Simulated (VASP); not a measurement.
# A slab model of 3 units of blue phosphorene on TaC(111), part 2 of 2

How does 3 units of blue phosphorene on TaC(111) behave as a surface?

VASP 6.6.1; PBE with D3(BJ); plane waves and PAW (Ta, C, P).

So far. Step 3 (Going on with the relaxation): The run ended after 29 ionic steps, 0.011 eV below its first step, once the forces on the free atoms met EDIFFG = -0.03. Step 4 (Potential and states of the slab): The vacuum level lies 4.96 eV above the Fermi level at the upper face; the two faces differ by 0.28 eV, the step that the slab's dipole of 0.014 e·Å makes.

### 5. The slab in a field, field -0.1 (continued)

The planar average of the electrostatic potential oscillates, so the rows of the table below give means over windows of 2 Å about each position, cut where the curve ends. Its first 14 maxima inside the range that stand out by 2 % of the span (Å: eV): 6.1: 4.54, 9.8: -8.02, 11.1: -6.71, 12.4: -6.64, 13.0: -7.22, 13.6: -6.67, 14.9: -6.83, 16.1: -7.82, 18.0: 1.38, 19.8: -10.6, 21.9: 3.75, 24.1: -10.5, 26.7: 4.72, 29.3: -10.3. Its minima: 9.5: -8.52, 10.2: -9.28, 11.7: -9.08, 12.7: -7.75, 13.2: -7.72, 14.2: -9.12, 15.8: -9.02, 16.5: -8.65, 19.2: -15.1, 20.3: -15.1, 23.5: -14.8, 24.6: -14.8, 28.7: -14.7, 29.8: -14.6.

Zero at the Fermi level. Table of planar average of the electrostatic potential by height; means over each step:

| height (Å) | planar average of the electrostatic potential (eV) |
| --- | --- |
| 0 | 4.01 |
| 2 | 4.16 |
| 4 | 4.36 |
| 6 | 4.50 |
| 8 | 0.642 |
| 10 | -8.24 |
| 12 | -7.77 |
| 14 | -7.82 |
| 16 | -8.23 |
| 18 | -3.53 |
| 20 | -12.3 |
| 22 | 1.19 |
| 24 | -12.7 |
| 26 | 1.81 |
| 28 | -3.95 |
| 30 | -8.62 |
| 32 | 4.83 |
| 34 | 5.43 |
| 36 | 5.63 |
| 38 | 4.47 |

VASP counts the dipole in electrons times Å, so a positive number points the physical dipole along −c. A positive EFIELD is likewise a physical field along −c.

Energy at zero smearing: -114.06801 eV.

### 6. The slab in a field, field 0.1

INCAR

```
SYSTEM = Ta4P6C3
PREC = Normal
ENCUT = 400
EDIFF = 1E-06
NELM = 120
ISMEAR = -1
SIGMA = 0.1
LREAL = Auto
ALGO = Fast
GGA = PE
IVDW = 12
NBANDS = 44
LORBIT = 11
LWAVE = .FALSE.
LCHARG = .FALSE.
KPAR = 4
IDIPOL = 3
LDIPOL = .TRUE.
DIPOL = 0.5 0.5 0.471
EFIELD = 0.1
LVHAR = .TRUE.
```

POSCAR

```
Ta4P6C3
1.0
    3.2800000000      0.0000000000      0.0000000000
   -1.6400000000      2.8405633244      0.0000000000
    0.0000000000      0.0000000000     38.7060426893
Ta C P
4 3 6
Direct
    0.6666666700      0.3333333300      0.2416559515
    0.3333333300      0.6666666700      0.3026923910
    0.0000000000      0.0000000000      0.3681712353
    0.6666666700      0.3333333300      0.4297065571
    0.0000000000      0.0000000000      0.2694529371
    0.6666666700      0.3333333300      0.3354218069
    0.3333333300      0.6666666700      0.4009854156
    0.6666666700      0.3333333300      0.4939117905
    0.3333333300      0.6666666700      0.5259242042
    0.0000000000      0.0000000000      0.6054918631
    0.6666666700      0.3333333300      0.6373487801
    0.6666666700      0.3333333300      0.7411967357
    0.3333333300      0.6666666700      0.7731151026
```

KPOINTS

```
Automatic mesh
0
Gamma
12 12 1
0 0 0
```

The projector-augmented-wave data sets are Ta, C and P (PBE family, release 64).

On the command line:

```console
$ mpirun -np 4 vasp_std
```

Wall time 36 s (4 MPI ranks of Intel Xeon 6975P-C (Granite Rapids), shared host); peak memory 1.2 GiB.

Numbers from this step:

| Quantity | Value |
| --- | --- |
| electronic cycles | 41 |
| free energy (TOTEN) | -114.1273 eV |
| energy at zero smearing | -114.0710 eV |
| Fermi energy | 1.820 eV |
| dipole moment | 0, 0, 0.1290 e·Å |

The planar average of the electrostatic potential oscillates, so the rows of the table below give means over windows of 1 Å about each position, cut where the curve ends. Its maxima inside the range that stand out by 2 % of the span (Å: eV): 9.8: -8.02, 11.1: -6.71, 12.4: -6.64, 13.0: -7.22, 13.6: -6.67, 14.9: -6.83, 16.1: -7.83, 18.0: 1.37, 19.8: -10.7, 21.9: 3.71, 24.1: -10.6, 26.6: 4.52, 29.3: -10.7, 32.5: 4.64. Its first 14 minima: 9.5: -8.51, 10.2: -9.28, 11.7: -9.08, 12.7: -7.76, 13.2: -7.72, 14.2: -9.13, 15.8: -9.03, 16.5: -8.65, 19.2: -15.2, 20.3: -15.1, 23.5: -14.9, 24.6: -14.8, 28.7: -15.0, 29.8: -14.9.

Zero at the Fermi level. The planar average of the electrostatic potential by height; means over each step:

height (Å), planar average of the electrostatic potential (eV) and a bar from the least value:
```
        0        5.4 ##############################
        1        5.3 ##############################
        2        5.2 ##############################
        3        5.1 ##############################
        4        5.0 #############################
        5        4.9 #############################
        6        4.8 #############################
        7        4.4 ############################
        8        1.6 ########################
        9       -6.4 ###########
       10       -8.6 #######
       11       -7.6 #########
       12       -8.1 ########
       13       -7.5 #########
       14       -8.2 ########
       15       -7.7 ########
       16       -8.4 #######
       17       -6.4 ###########
       18        0.0 #####################
       19      -11.9 ##
       20      -12.9 
       21       -4.2 ##############
       22        3.2 ##########################
       23       -7.4 #########
       24      -12.5 #
       25       -9.1 ######
       26        3.4 ###########################
       27        4.2 ############################
       28       -3.3 ################
       29      -12.9 
       30      -12.1 #
       31        1.7 ########################
       32        4.5 #############################
       33        4.6 #############################
       34        4.5 #############################
       35        4.4 ############################
       36        4.3 ############################
       37        4.3 ############################
       38        5.4 ##############################
```

Energy at zero smearing: -114.07096 eV.

### 7. Derived quantities

This step: slab, PBE + D3(BJ); plane waves and PAW (VASP 6.6.1).

Derived from the runs above.

This step gave:

- polarisability per area of the slab or monolayer: 1.767 Å

VASP counts both for electrons: a positive EFIELD is a field along -c, and a positive dipole, in electrons times A, points along -c. Field, by row:

| EFIELD (eV/Å) | dipole along z (e Å) | energy change (eV) |
| --- | --- | --- |
| -0.1 | -0.09967 | -0.004108 |
| 0 | 0.01434 | 0 |
| 0.1 | 0.129 | -0.007057 |

The polarisability is the slope of the dipole against the field, as a volume for each unit of area.

### 8. Summary of results

| Property | Result |
| --- | --- |
| work function of the slab | 4.96 eV |
| polarisability per area of the slab or monolayer | 1.77 Å |

The work function is 4.96 eV at the upper face and 4.68 eV at the lower. The atom that ends on top (P) moved outwards by 0.22 Å, counted from the mean of all atoms. Spin-orbit coupling is left out, which matters for the heavy elements here. The cell in the plane was kept as given and was not relaxed here.

[Lines on the potential files, build, host, timing and source positions are cut from VASP's logs without a mark.]

[Logs are printed without paths, hosts, clocks, repeated set-up lines and the standing remarks that a program may print on its own settings, such as how far it seeks lower states.]

[Hosts, paths, dates, database ids (printed as entryN), source tags and the programs' standing remarks are cut or masked in the printed files.]

[In band tables of VASP the shares of atoms and orbitals are scaled to a sum of 1 inside the atoms' spheres.]

[Runs that stopped without an error message from VASP are left out.]
